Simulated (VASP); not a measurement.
**A VASP 6.6.1 single-point calculation on GeSe**

INCAR

```
NELM = 120
LASPH = .TRUE.
LREAL = .FALSE.
ENCUT = 520
EDIFF = 1E-7
LCHARG = .FALSE.
NBANDS = 17
GGA = PE
ISIF = 2
PREC = Accurate
SIGMA = 0.005
ISPIN = 2
MAGMOM = 0.5 0.5
LWAVE = .FALSE.
ISMEAR = -5
IBRION = -1
NSW = 0
```

KPOINTS

```
KPOINTS created by Atomic Simulation Environment
0
Gamma
8 8 8
0 0 0
```

POSCAR

```
Ge Se
 1.0000000000000000
    -0.0679881251000000    2.7991202516000002    2.7991202516000002
     2.7991202516000002   -0.0679881251000000    2.7991202516000002
     2.7991202516000002    2.7991202516000002   -0.0679881251000000
 Ge  Se
   1   1
Cartesian
  0.0000000000000000  0.0000000000000000  0.0000000000000000
  2.7651261890500001  2.7651261890500001  2.7651261890500001
```

The recommended PBE PAW datasets give the neutral cell 20 valence electrons.

Command

```
mpirun -np 1 vasp_std
```

OSZICAR

```
N       E                     dE             d eps       ncg     rms          rms(c)
DAV:   1     0.118187713423E+03    0.11819E+03   -0.98005E+03  4836   0.234E+03
DAV:   2     0.618691166909E+01   -0.11200E+03   -0.10855E+03  4821   0.466E+02
DAV:   3    -0.808121058268E+01   -0.14268E+02   -0.14172E+02  5172   0.102E+02
DAV:   4    -0.844318563312E+01   -0.36198E+00   -0.36168E+00  5453   0.162E+01
DAV:   5    -0.844779199947E+01   -0.46064E-02   -0.46062E-02  5531   0.221E+00    0.453E+00
DAV:   6    -0.842852070957E+01    0.19271E-01   -0.31141E-01  6024   0.360E+00    0.225E+00
DAV:   7    -0.843649986715E+01   -0.79792E-02   -0.43037E-02  5273   0.157E+00    0.128E+00
DAV:   8    -0.843924689623E+01   -0.27470E-02   -0.42445E-03  5274   0.630E-01    0.542E-01
DAV:   9    -0.844013360163E+01   -0.88671E-03   -0.13352E-03  5230   0.358E-01    0.146E-01
DAV:  10    -0.844024669071E+01   -0.11309E-03   -0.14233E-04  5441   0.715E-02    0.486E-02
DAV:  11    -0.844027026825E+01   -0.23578E-04   -0.25499E-05  5536   0.578E-02    0.246E-02
DAV:  12    -0.844028393014E+01   -0.13662E-04   -0.12414E-05  5048   0.307E-02    0.621E-03
DAV:  13    -0.844028471390E+01   -0.78376E-06   -0.12796E-06  5796   0.151E-02    0.221E-03
DAV:  14    -0.844028480701E+01   -0.93105E-07   -0.30735E-07  5743   0.750E-03
   1 F= -.84402848E+01 E0= -.84402848E+01  d E =0.000000E+00  mag=     0.0000
```

It converged. Results: pressure -0.1 GPa; magnetic moment of the cell 0.00 μB.

On sound settings PBE gives a gap of -0.20 eV on its mesh and a pressure of -0.1 GPa for the intended cell.

The run took about 91 s on one core of a shared host (Intel Xeon Platinum 8488C) and held 0.24 GiB at most.
